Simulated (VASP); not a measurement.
# Ir3Rh (Pm-3m) in VASP: further runs, part 2 of 2

VASP 6.6.1. The steps go on from the part before.

### Step 5. Relaxation of cell and atoms, PBEsol

This run uses another cell than the first one, of 13.91 Å³/atom.

INCAR

```
ALGO = Normal
EDIFF = 1E-7
EDIFFG = -0.03
ENCUT = 500
GGA = PS
GGA_COMPAT = F
IBRION = 2
ISIF = 3
ISMEAR = -1
LASPH = T
LCHARG = F
LREAL = F
LWAVE = F
NELM = 120
NELMIN = 4
NSW = 80
PREC = Accurate
SIGMA = 0.1
```

KPOINTS

```
k-points
0
Gamma
  5 5 5
```

POSCAR

```
Ir3Rh
1.0
    3.8178124803      0.0000000000      0.0000000000
    0.0000000000      3.8178124803      0.0000000000
    0.0000000000      0.0000000000      3.8178124803
Rh Ir
1 3
Direct
    0.0000000000      0.0000000000      0.0000000000
    0.0000000000      0.5000000000      0.5000000000
    0.5000000000      0.0000000000      0.5000000000
    0.5000000000      0.5000000000      0.0000000000
```

Potentials or basis: VASP PAW PBE potentials, release 64 (Rh_pv, Ir).

The run is started by

```bash
$ cat potpaw_PBE.64/Rh_pv/POTCAR potpaw_PBE.64/Ir/POTCAR > POTCAR
$ mpirun -np 1 vasp_std > vasp.out
```

OUTCAR:

```text
EDIFF = 1E-7
   EDIFFG = -0.03
   ENCUT = 500
   GGA = PS
   IBRION = 2
   ISIF = 3
   ISMEAR = -1
   LASPH = T
   LREAL = F
   NELM = 120
   NELMIN = 4
   NSW = 80
   PREC = Accurate

 ion  position               nearest neighbor table
   1  0.000  0.000  0.000-   2 2.70   3 2.70   4 2.70   2 2.70   3 2.70   2 2.70   4 2.70   2 2.70
                             3 2.70   4 2.70   3 2.70   4 2.70
   2  0.000  0.500  0.500-   1 2.70   3 2.70   4 2.70   1 2.70   4 2.70   1 2.70   3 2.70   1 2.70
                             3 2.70   4 2.70   4 2.70   3 2.70
   3  0.500  0.000  0.500-   1 2.70   2 2.70   4 2.70   1 2.70   4 2.70   2 2.70   4 2.70   4 2.70
                             1 2.70   2 2.70   1 2.70   2 2.70
   4  0.500  0.500  0.000-   1 2.70   2 2.70   3 2.70   2 2.70   3 2.70   1 2.70   3 2.70   3 2.70
                             1 2.70   2 2.70   2 2.70   1 2.70

  LATTYP: Found a simple cubic cell.
 ALAT       =     3.8178124803

  Lattice vectors:

 A1 = (   3.8178124803,   0.0000000000,   0.0000000000)
 A2 = (   0.0000000000,   3.8178124803,   0.0000000000)
 A3 = (   0.0000000000,   0.0000000000,   3.8178124803)

Analysis of symmetry for initial positions (statically):
=====================================================================
 Subroutine PRICEL returns:
 Original cell was already a primitive cell.

 Routine SETGRP: Setting up the symmetry group for a
 simple cubic supercell.

 Subroutine GETGRP returns: Found 48 space group operations
 (whereof 48 operations were pure point group operations)
 out of a pool of 48 trial point group operations.

The static configuration has the point symmetry O_h .

Analysis of symmetry for dynamics (positions and initial velocities):
=====================================================================
 Subroutine PRICEL returns:
 Original cell was already a primitive cell.

 Routine SETGRP: Setting up the symmetry group for a
 simple cubic supercell.

 Subroutine GETGRP returns: Found 48 space group operations
 (whereof 48 operations were pure point group operations)
 out of a pool of 48 trial point group operations.

The dynamic configuration has the point symmetry O_h .

 Subroutine INISYM returns: Found 48 space group operations
 (whereof 48 operations are pure point group operations),
 and found     1 'primitive' translations

----------------------------------------------------------------------------------------

                                     Primitive cell

  volume of cell :      55.6473

  direct lattice vectors                    reciprocal lattice vectors
     3.817812480  0.000000000  0.000000000     0.261930099  0.000000000  0.000000000
     0.000000000  3.817812480  0.000000000     0.000000000  0.261930099  0.000000000
     0.000000000  0.000000000  3.817812480     0.000000000  0.000000000  0.261930099

  length of vectors
     3.817812480  3.817812480  3.817812480     0.261930099  0.261930099  0.261930099

  position of ions in fractional coordinates (direct lattice)
     0.000000000  0.000000000  0.000000000
     0.000000000  0.500000000  0.500000000
     0.500000000  0.000000000  0.500000000
     0.500000000  0.500000000  0.000000000

  ion indices of the primitive-cell ions
   primitive index   ion index
                 1           1
                 2           2
                 3           3
                 4           4

----------------------------------------------------------------------------------------

 KPOINTS: k-points

Automatic generation of k-mesh.
 Grid dimensions read from file:
 generate k-points for:    5    5    5

 Generating k-lattice:

  Cartesian coordinates                     Fractional coordinates (reciprocal lattice)
     0.052386020  0.000000000  0.000000000     0.200000000  0.000000000  0.000000000
     0.000000000  0.052386020  0.000000000     0.000000000  0.200000000  0.000000000
     0.000000000  0.000000000  0.052386020     0.000000000  0.000000000  0.200000000

  Length of vectors
     0.052386020  0.052386020  0.052386020

  Shift w.r.t. Gamma in fractional coordinates (k-lattice)
     0.000000000  0.000000000  0.000000000

 Subroutine IBZKPT returns following result:
 ===========================================

 Found     10 irreducible k-points:

 Following reciprocal coordinates:
            Coordinates               Weight
  0.000000  0.000000  0.000000      1.000000
  0.200000  0.000000  0.000000      6.000000
  0.400000  0.000000  0.000000      6.000000
  0.200000  0.200000  0.000000     12.000000
  0.400000  0.200000  0.000000     24.000000
  0.400000  0.400000  0.000000     12.000000
  0.200000  0.200000  0.200000      8.000000
  0.400000  0.200000  0.200000     24.000000
  0.400000  0.400000  0.200000     24.000000
  0.400000  0.400000  0.400000      8.000000
   k-points           NKPTS =     10   k-points in BZ     NKDIM =     10   number of bands    NBANDS=     25
   number of dos      NEDOS =    301   number of ions     NIONS =      4
   total plane-waves  NPLWV =  21952
   dimension x,y,z NGX =    28 NGY =   28 NGZ =   28
   dimension x,y,z NGXF=    56 NGYF=   56 NGZF=   56
   ions per type =               1   3
   NGX,Y,Z   is equivalent  to a cutoff of  12.19, 12.19, 12.19 a.u.
   NGXF,Y,Z  is equivalent  to a cutoff of  24.39, 24.39, 24.39 a.u.
 SYSTEM =  unknown system
   PREC   = accura    normal or accurate (medium, high low for compatibility)
   ISTART =      0    job   : 0-new  1-cont  2-samecut
   ICHARG =      2    charge: 1-file 2-atom 10-const
   ISPIN  =      1    spin polarized calculation?
   LNONCOLLINEAR =      F non collinear calculations
   LSORBIT =      F    spin-orbit coupling
   LASPH  =      T    aspherical Exc in radial PAW
   ENCUT  =  500.0 eV  36.75 Ry    6.06 a.u.   6.96  6.96  6.96*2*pi/ulx,y,z
   NELM   =    120;   NELMIN=  4; NELMDL= -5     # of ELM steps
   EDIFF  = 0.1E-06   stopping-criterion for ELM
   LREAL  =      F    real-space projection
   EDIFFG = -.3E-01   stopping-criterion for IOM
   NSW    =     80    number of steps for IOM
   IBRION =      2    ionic relax: 0-MD 1-quasi-New 2-CG
   NFREE  =      1    steps in history (QN), initial steepest desc. (CG)
   ISIF   =      3    stress and relaxation
   ISYM   =      2    0-nonsym 1-usesym 2-fastsym
   POTIM  = 0.5000    time-step for ionic-motion
   TEBEG  =    0.0;   TEEND  =   0.0 temperature during run
   PSTRESS=    0.0 pullay stress
   NELECT =      42.0000    total number of electrons
   NUPDOWN=      -1.0000    fix difference up-down
   EMIN   =  10.00;   EMAX   =-10.00  energy-range for DOS
   EFERMI =   0.00;   METHOD = LEGACY
   ISMEAR =    -1;   SIGMA  =   0.10  broadening in eV -4-tet -1-fermi 0-gaus
   EFERMI_NEDOS =   21; number of points for ismear=-14 and -15
   IALGO  =     38    algorithm
   IMIX   =      4    mixing-type and parameters
     AMIX     =   0.40;   BMIX     =  1.00
     AMIX_MAG =   1.60;   BMIX_MAG =  1.00
  volume/ion in A,a.u.               =      13.91        93.88
  Fermi-wavevector in a.u.,A,eV,Ry     =   1.490539  2.816710 30.228151  2.221706
  Thomas-Fermi vector in A             =   2.603308
   LORBIT       =      0    0 simple, 1 ext, 2 COOP (PROOUT), +10 PAW based schemes
   GGA     = PS    functional components
   LHFCALC =     F    Hartree Fock is set to
   AEXX    =    0.0000 exact exchange contribution
   IVDW    =     0    specifies the selected vdW correction
   LEPSILON=     F    determine dielectric tensor
   LRPA    =     F    only Hartree local field effects (RPA)
 conjugate gradient relaxation of ions
 non-spin polarized calculation
  energy-cutoff  :      500.00
  volume of cell :       55.65
 maximum number of plane-waves:      1423
 NGX is ok and might be reduce to    28
   NGX = 13   NGY = 13   NGZ = 13

--------------------------------------- Ionic step        1  -------------------------------------------

 number of electron      42.0000005 magnetization

 Free energy of the ion-electron system (eV)
  ---------------------------------------------------
  ext. energy  EPLUGINS =         0.00000000
  ---------------------------------------------------
  free energy    TOTEN  =       -37.76290409 eV

  energy without entropy =      -37.61516043  energy(sigma->0) =      -37.68903226

------------------------ aborting loop because EDIFF is reached ----------------------------------------

  FORCE on cell =-STRESS in cart. coord.  units (eV):
  Direction    XX          YY          ZZ          XY          YZ          ZX
  --------------------------------------------------------------------------------------
  -------------------------------------------------------------------------------------
  Total        0.2432720      0.2432720      0.2432720      0.0000000      0.0000000      0.0000000
  in kB        7.0042051      7.0042051      7.0042051      0.0000000      0.0000000      0.0000000
  external PRESSURE =       7.0042051 kB  Pullay stress =       0.0000000 kB
[... 61 lines left out ...]
  energy  without entropy=      -37.6105720521  energy(sigma->0) =      -37.68534428

--------------------------------------- Ionic step        3  -------------------------------------------

 number of electron      42.0000005 magnetization

 Free energy of the ion-electron system (eV)
  ---------------------------------------------------
  ext. energy  EPLUGINS =         0.00000000
  ---------------------------------------------------
  free energy    TOTEN  =       -37.76312976 eV

  energy without entropy =      -37.61500130  energy(sigma->0) =      -37.68906553

 E-fermi :  10.7925     XC(G=0): -14.1791

 val. band max:       10.7312806058   @ k =   0.2000   0.2000   0.0000
 cond. band min:      10.8007606949   @ k =   0.2000   0.0000   0.0000
 fundamental gap:      0.0694800890
 Fermi energy:        10.7925389307

 k-point     1 :       0.0000    0.0000    0.0000
  band No.  band energies     occupation
      1     -36.2855      2.00000
      2     -36.2855      2.00000
      3     -36.2855      2.00000
      4       0.1532      2.00000
      5       3.0424      2.00000
      6       3.1869      2.00000
[... 300 lines left out ...]
  FREE ENERGIE OF THE ION-ELECTRON SYSTEM (eV)
  ---------------------------------------------------
  free  energy   TOTEN  =       -37.7631297628 eV

  energy  without entropy=      -37.6150012993  energy(sigma->0) =      -37.68906553

 reached required accuracy - stopping structural energy minimisation
```

OSZICAR:

```text
N       E                     dE             d eps       ncg     rms          rms(c)
DAV:   1     0.464524432880E+03    0.46452E+03   -0.21109E+04   548   0.169E+03
DAV:   2    -0.974651635004E+01   -0.47427E+03   -0.46718E+03   509   0.529E+02
DAV:   3    -0.389844893872E+02   -0.29238E+02   -0.27961E+02   658   0.124E+02
[... 29 lines left out ...]
DAV:   5    -0.377631181395E+02   -0.10599E-04   -0.27543E-04   594   0.134E-01    0.481E-02
DAV:   6    -0.377631303379E+02   -0.12198E-04   -0.70116E-05   503   0.784E-02    0.973E-03
DAV:   7    -0.377631299208E+02    0.41706E-06   -0.81206E-06   609   0.251E-02    0.337E-03
DAV:   8    -0.377631297642E+02    0.15659E-06   -0.56908E-07   494   0.690E-03    0.516E-04
DAV:   9    -0.377631297628E+02    0.14384E-08   -0.20258E-08   253   0.168E-03
   3 F= -.37763130E+02 E0= -.37689066E+02  d E =-.225676E-03
```

CONTCAR:

```text
Ir3Rh
   1.00000000000000
     3.8202196407973004   -0.0000000000000000    0.0000000000000000
     0.0000000000000000    3.8202196407973004   -0.0000000000000000
     0.0000000000000000    0.0000000000000000    3.8202196407973004
  Rh              Ir
     1     3
Direct
     0.0000000000000000    0.0000000000000000    0.0000000000000000
     0.0000000000000000    0.5000000000000000    0.5000000000000000
     0.5000000000000000    0.0000000000000000    0.5000000000000000
     0.5000000000000000    0.5000000000000000    0.0000000000000000

  0.00000000E+00  0.00000000E+00  0.00000000E+00
  0.00000000E+00  0.00000000E+00  0.00000000E+00
  0.00000000E+00  0.00000000E+00  0.00000000E+00
  0.00000000E+00  0.00000000E+00  0.00000000E+00
```

Wall time 41 s (1 thread of Intel Xeon Platinum 8375C at 2.90GHz (Ice Lake), shared host); peak memory 0.16 GiB.

What came out:

```
Free energy                           : -37.7631 eV
Relaxed volume                        : 13.94 Å³/atom
Relaxed cell                          : a = 3.820 Å, b = 3.820 Å, c = 3.820 Å, α = 90.00°, β = 90.00°, γ = 90.00°
Space group after relaxing (to 0.1 Å) : Pm-3m (No. 221)
Energy gained by relaxing             : 0.1 meV/atom
Ionic steps                           : 3
Pressure after relaxing               : 0.0 GPa
Band gap on the k mesh                : zero (bands 21 and 22 overlap by 1.94 eV)
```

Step by step:
```
step  energy change (eV)  largest force (eV/Å)  pressure (GPa)  volume (Å³)
   1              0.0000                0.0000            0.70        55.65
   2              0.0028                0.0000           -2.48        56.14
   3             -0.0002                0.0000            0.00        55.75
```

Final structure:
```xyz
4
Lattice="3.8202 0.0000 0.0000 0.0000 3.8202 0.0000 0.0000 0.0000 3.8202" Properties=species:S:1:pos:R:3 pbc="T T T"
Rh    0.0000    0.0000    0.0000
Ir    0.0000    1.9101    1.9101
Ir    1.9101    0.0000    1.9101
Ir    1.9101    1.9101    0.0000
```

Caveat: the PAW data sets were made with another functional, which shifts forces and pressure a little; spin-orbit coupling is left out, which moves the levels of the heavy elements.

### Step 6. The runs side by side

| task | cell | k mesh | gap on the mesh (eV) | pressure (GPa) |
| --- | --- | --- | --- | --- |
| single point | a = 4.668 Å, 4 atoms, atomic positions A | 5 × 5 × 5 | none | 0.4 |
| single point | a = 4.698 Å, 4 atoms, atomic positions A | 5 × 5 × 5 | none | -1.9 |
| single point | a = 3.792 Å, 4 atoms, atomic positions B | 6 × 6 × 6 | none | 8.2 |
| relaxation of cell and atoms | relaxed from a = 3.818 Å, 4 atoms, atomic positions B | 5 × 5 × 5 | none | 0.0 |

Alike in all rows: level PBEsol; potentials or basis VASP PAW PBE potentials, release 64 (Rh_pv, Ir); no spin polarisation; cutoff (eV) 500; smearing fermi-dirac 0.1 eV.

Caveats: the PAW data sets were made with another functional, which shifts forces and pressure a little; spin-orbit coupling is left out, which moves the levels of the heavy elements; the cell is squeezed below the rest volume of this level (at least some runs).

Absolute energies hang on the potentials; compare differences alone.
